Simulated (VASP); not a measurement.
# ScIr (Pm-3m) in VASP: a series of runs

The runs below take ScIr through single point, with r2SCAN.

All numbers are computed with VASP 6.6.1; they aren't measurements. Logs are shortened: lines on timing, memory, paths and dates and some standing lists are left out, and cuts for length are marked.

### Step 1. The cell of the first run

Symmetry: Pm-3m, No. 221, cubic system. The conventional cell has a = 3.206 Å, b = 3.206 Å, c = 3.206 Å, α = 90.00°, β = 90.00°, γ = 90.00°. Within 3.7 Å of Sc (site symmetry m-3m) lie 8 Ir at 2.78 Å and 6 Sc at 3.21 Å. Within 3.7 Å of Ir (site symmetry m-3m) lie 8 Sc at 2.78 Å and 6 Ir at 3.21 Å.

### Step 2. Single point, r2SCAN, non-collinear spin, zero start, spin-orbit coupling

Contents of POSCAR:

```
ScIr
1.0
    3.2059978656      0.0000000000      0.0000000000
    0.0000000000      3.2059978656      0.0000000000
    0.0000000000      0.0000000000      3.2059978656
Sc Ir
1 1
Direct
    0.0000000000      0.0000000000      0.0000000000
    0.5000000000      0.5000000000      0.5000000000
```

Contents of INCAR.step1:

```
  PREC = Accurate
  ENCUT = 520
  ISMEAR = 0
  SIGMA = 0.05
  LREAL = F
  LASPH = T
  NELM = 150
  LNONCOLLINEAR = T
  MAGMOM = 0 0 0 0 0 0
  LSORBIT = T
  GGA_COMPAT = F
  LMAXMIX = 4
  NBANDS = 32
  GGA = PE
  ALGO = Normal
  EDIFF = 1E-4
  LWAVE = T
  LCHARG = F
```

Contents of INCAR.step2:

```
  PREC = Accurate
  ENCUT = 520
  EDIFF = 1E-7
  ISMEAR = 0
  SIGMA = 0.05
  LREAL = F
  LASPH = T
  NELM = 150
  ALGO = Normal
  ISIF = 2
  LWAVE = F
  LCHARG = T
  LNONCOLLINEAR = T
  MAGMOM = 0 0 0 0 0 0
  LORBIT = 11
  LSORBIT = T
  GGA_COMPAT = F
  LORBMOM = T
  LMAXMIX = 4
  METAGGA = R2SCAN
  LMIXTAU = T
  LVHAR = T
  NBANDS = 32
  ISTART = 1
```

Contents of KPOINTS:

```
Automatic mesh
0
Gamma
  6 6 6
```

Potentials or basis: VASP PAW PBE potentials, release 64 (Sc_sv, Ir).

On the command line:

```sh
$ cat potpaw_PBE.64/Sc_sv/POTCAR potpaw_PBE.64/Ir/POTCAR > POTCAR
$ cp INCAR.step1 INCAR
$ mpirun -np 1 vasp_ncl > vasp.out
$ cp INCAR.step2 INCAR
$ mpirun -np 1 vasp_ncl > vasp.out
```

OUTCAR:

```text
PREC = Accurate
   ENCUT = 520
   EDIFF = 1E-7
   ISMEAR = 0
   LREAL = F
   LASPH = T
   NELM = 150
   ISIF = 2
   LNONCOLLINEAR = T
   LORBIT = 11
   LSORBIT = T
   METAGGA = R2SCAN
   ISTART = 1

 ion  position               nearest neighbor table
   1  0.000  0.000  0.000-   2 2.78   2 2.78   2 2.78   2 2.78   2 2.78   2 2.78   2 2.78   2 2.78

   2  0.500  0.500  0.500-   1 2.78   1 2.78   1 2.78   1 2.78   1 2.78   1 2.78   1 2.78   1 2.78

  LATTYP: Found a simple cubic cell.
 ALAT       =     3.2059978656

  Lattice vectors:

 A1 = (   3.2059978656,   0.0000000000,   0.0000000000)
 A2 = (   0.0000000000,   3.2059978656,   0.0000000000)
 A3 = (   0.0000000000,   0.0000000000,   3.2059978656)

Analysis of symmetry for initial positions (statically):
=====================================================================
 Subroutine PRICEL returns:
 Original cell was already a primitive cell.

 Routine SETGRP: Setting up the symmetry group for a
 simple cubic supercell.

 Subroutine GETGRP returns: Found 48 space group operations
 (whereof 48 operations were pure point group operations)
 out of a pool of 48 trial point group operations.

The static configuration has the point symmetry O_h .

Analysis of symmetry for dynamics (positions and initial velocities):
=====================================================================
 Subroutine PRICEL returns:
 Original cell was already a primitive cell.

 Routine SETGRP: Setting up the symmetry group for a
 simple cubic supercell.

 Subroutine GETGRP returns: Found 48 space group operations
 (whereof 48 operations were pure point group operations)
 out of a pool of 48 trial point group operations.

The dynamic configuration has the point symmetry O_h .

Analysis of structural, dynamic, and magnetic symmetry:
=====================================================================
 Subroutine PRICEL returns:
 Original cell was already a primitive cell.

 Routine SETGRP: Setting up the symmetry group for a
 simple cubic supercell.

 Subroutine GETGRP returns: Found 48 space group operations
 (whereof 48 operations were pure point group operations)
 out of a pool of 48 trial point group operations.

The overall configuration has the point symmetry O_h .

 Subroutine INISYM returns: Found 48 space group operations
 (whereof 48 operations are pure point group operations),
 and found     1 'primitive' translations

----------------------------------------------------------------------------------------

                                     Primitive cell

  volume of cell :      32.9526

  direct lattice vectors                    reciprocal lattice vectors
     3.205997866  0.000000000  0.000000000     0.311915367  0.000000000  0.000000000
     0.000000000  3.205997866  0.000000000     0.000000000  0.311915367  0.000000000
     0.000000000  0.000000000  3.205997866     0.000000000  0.000000000  0.311915367

  length of vectors
     3.205997866  3.205997866  3.205997866     0.311915367  0.311915367  0.311915367

  position of ions in fractional coordinates (direct lattice)
     0.000000000  0.000000000  0.000000000
     0.500000000  0.500000000  0.500000000

  ion indices of the primitive-cell ions
   primitive index   ion index
                 1           1
                 2           2

----------------------------------------------------------------------------------------

 KPOINTS: Automatic mesh

Automatic generation of k-mesh.
 Grid dimensions read from file:
 generate k-points for:    6    6    6

 Generating k-lattice:

  Cartesian coordinates                     Fractional coordinates (reciprocal lattice)
     0.051985894  0.000000000  0.000000000     0.166666667  0.000000000  0.000000000
     0.000000000  0.051985894  0.000000000     0.000000000  0.166666667  0.000000000
     0.000000000  0.000000000  0.051985894     0.000000000  0.000000000  0.166666667

  Length of vectors
     0.051985894  0.051985894  0.051985894
[... 90 lines left out ...]

 number of electron      20.0000008 magnetization       0.0000000     -0.0000000     -0.0000000

 Free energy of the ion-electron system (eV)
  ---------------------------------------------------
  ext. energy  EPLUGINS =         0.00000000
  ---------------------------------------------------
  free energy    TOTEN  =       -66.24019346 eV

  energy without entropy =      -66.23834357  energy(sigma->0) =      -66.23926852

 E-fermi :   7.1220     XC(G=0): -13.3659

 val. band max:        7.1084801928   @ k =   0.5000   0.5000   0.3333
 cond. band min:       7.1364110105   @ k =   0.5000   0.5000   0.5000
 fundamental gap:      0.0279308177
 Fermi energy:         7.1219897130

 k-point     1 :       0.0000    0.0000    0.0000
  band No.  band energies     occupation
      1     -43.9327      1.00000
      2     -43.9327      1.00000
      3     -21.8400      1.00000
      4     -21.8400      1.00000
      5     -21.3295      1.00000
      6     -21.3295      1.00000
[... 689 lines left out ...]
     31      16.9638      0.00000
     32      16.9638      0.00000

------------------------ aborting loop because EDIFF is reached ----------------------------------------

  FORCE on cell =-STRESS in cart. coord.  units (eV):
  Direction    XX          YY          ZZ          XY          YZ          ZX
  --------------------------------------------------------------------------------------
  -------------------------------------------------------------------------------------
  Total        0.5296868      0.5296868      0.5296868     -0.0000000      0.0000000     -0.0000000
  in kB       25.7537224     25.7537224     25.7537224     -0.0000000      0.0000000     -0.0000000
  external PRESSURE =      25.7537224 kB  Pullay stress =       0.0000000 kB

 VOLUME and BASIS-vectors are now :
 -----------------------------------------------------------------------------
  energy-cutoff  :      520.00
  volume of cell :       32.95
      direct lattice vectors                 reciprocal lattice vectors
     3.205997866  0.000000000  0.000000000     0.311915367  0.000000000  0.000000000
     0.000000000  3.205997866  0.000000000     0.000000000  0.311915367  0.000000000
     0.000000000  0.000000000  3.205997866     0.000000000  0.000000000  0.311915367

 POSITION                                       TOTAL-FORCE (eV/Angst)
 -----------------------------------------------------------------------------------
      0.00000      0.00000      0.00000         0.000000      0.000000      0.000000
      1.60300      1.60300      1.60300         0.000000      0.000000      0.000000
 -----------------------------------------------------------------------------------
    total drift:                                0.000000     -0.000000     -0.000000

  FREE ENERGIE OF THE ION-ELECTRON SYSTEM (eV)
  ---------------------------------------------------
  free  energy   TOTEN  =       -66.2401934575 eV

  energy  without entropy=      -66.2383435731  energy(sigma->0) =      -66.23926852

 orbital moment (x)

 # of ion     p       d       tot
 ----------------------------------------
  1        -0.000   0.000   0.000
  2         0.000   0.000   0.000
 ----------------------------------------
           -0.000   0.000   0.000

 orbital moment (y)

 # of ion     p       d       tot
 ----------------------------------------
  1         0.000   0.000   0.000
  2         0.000  -0.000  -0.000
 ----------------------------------------
            0.000  -0.000  -0.000

 orbital moment (z)

 # of ion     p       d       tot
 ----------------------------------------
  1         0.000   0.000   0.000
  2         0.000   0.000   0.000
 ----------------------------------------
            0.000   0.000   0.000

 Spin-Orbit-Coupling matrix elements

 Ion:    1  E_soc:     -0.0080761
 l=   1
     0.0000000    -0.0012213    -0.0012213
    -0.0012213     0.0000000    -0.0012213
    -0.0012213    -0.0012213     0.0000000
 l=   2
     0.0000000    -0.0000564     0.0000000    -0.0000564    -0.0000683
    -0.0000564     0.0000000    -0.0000512    -0.0000564    -0.0000171
     0.0000000    -0.0000512     0.0000000    -0.0000512     0.0000000
    -0.0000564    -0.0000564    -0.0000512     0.0000000    -0.0000171
    -0.0000683    -0.0000171     0.0000000    -0.0000171     0.0000000
 l=   3
     0.0000000     0.0000000     0.0000000     0.0000000     0.0000000     0.0000000     0.0000000
     0.0000000     0.0000000     0.0000000     0.0000000     0.0000000     0.0000000     0.0000000
     0.0000000     0.0000000     0.0000000     0.0000000     0.0000000     0.0000000     0.0000000
     0.0000000     0.0000000     0.0000000     0.0000000     0.0000000     0.0000000     0.0000000
     0.0000000     0.0000000     0.0000000     0.0000000     0.0000000     0.0000000     0.0000000
     0.0000000     0.0000000     0.0000000     0.0000000     0.0000000     0.0000000     0.0000000
     0.0000000     0.0000000     0.0000000     0.0000000     0.0000000     0.0000000     0.0000000

 Ion:    2  E_soc:     -0.7244149
 l=   1
     0.0000000    -0.0350685    -0.0350685
    -0.0350685     0.0000000    -0.0350685
    -0.0350685    -0.0350685     0.0000000
 l=   2
     0.0000000    -0.0126688     0.0000000    -0.0126688    -0.0729985
    -0.0126688     0.0000000    -0.0547488    -0.0126688    -0.0182496
     0.0000000    -0.0547488     0.0000000    -0.0547488     0.0000000
    -0.0126688    -0.0126688    -0.0547488     0.0000000    -0.0182496
    -0.0729985    -0.0182496     0.0000000    -0.0182496     0.0000000
 l=   3
     0.0000000     0.0000000     0.0000000     0.0000000     0.0000000     0.0000000     0.0000000
     0.0000000     0.0000000     0.0000000     0.0000000     0.0000000     0.0000000     0.0000000
     0.0000000     0.0000000     0.0000000     0.0000000     0.0000000     0.0000000     0.0000000
     0.0000000     0.0000000     0.0000000     0.0000000     0.0000000     0.0000000     0.0000000
     0.0000000     0.0000000     0.0000000     0.0000000     0.0000000     0.0000000     0.0000000
     0.0000000     0.0000000     0.0000000     0.0000000     0.0000000     0.0000000     0.0000000
     0.0000000     0.0000000     0.0000000     0.0000000     0.0000000     0.0000000     0.0000000

 total charge

# of ion       s       p       d       tot
------------------------------------------
    1        2.262   6.234   1.085   9.581
    2        0.708   0.542   7.048   8.298
--------------------------------------------------
tot          2.970   6.776   8.133  17.879

 magnetization (x)

# of ion       s       p       d       tot
------------------------------------------
    1        0.000  -0.000   0.000   0.000
    2        0.000   0.000   0.000   0.000
--------------------------------------------------
tot          0.000  -0.000   0.000   0.000

 magnetization (y)

# of ion       s       p       d       tot
------------------------------------------
    1        0.000  -0.000  -0.000  -0.000
    2        0.000   0.000  -0.000   0.000
--------------------------------------------------
tot          0.000   0.000  -0.000   0.000

 magnetization (z)

# of ion       s       p       d       tot
------------------------------------------
    1        0.000  -0.000   0.000   0.000
    2        0.000  -0.000  -0.000  -0.000
--------------------------------------------------
tot          0.000  -0.000   0.000   0.000
```

Wall time 72 s (1 thread of Intel Xeon 6975P-C (Granite Rapids), shared host); peak memory 0.24 GiB.

What came out:

```yaml
Free_energy: -66.2402 eV
Pressure: 2.6 GPa
Net_moment: 0.00 μB per cell
Valence_electrons_inside_the_program's_atomic_spheres: Sc 9.58; Ir 8.30
```

Moments on the atoms (μB; x, y, z):
```
Sc  0.00 0.00 0.00
Ir  0.00 0.00 0.00
```

Caveat: the PAW data sets were made with another functional, which shifts forces and pressure a little.

(Part 1 of 2 ends here.)
